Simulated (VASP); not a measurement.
Method: PBEsol GGA, VASP's PBE PAW potentials (set 64) (plane waves; VASP). Each cell was relaxed at this level, without spin-orbit coupling.

### Question
Which of these comes out without a gap?
A) HgBr2, Cmc2_1 (36)
B) RuS2, Pa-3 (205)
C) Ta, Im-3m (229)
D) NaI, Fm-3m (225)

### Answer
C, Ta, Im-3m (229). The others have gaps of 0.50 eV (RuS2, Pa-3 (205)), 2.10 eV (HgBr2, Cmc2_1 (36)), 3.60 eV (NaI, Fm-3m (225)).
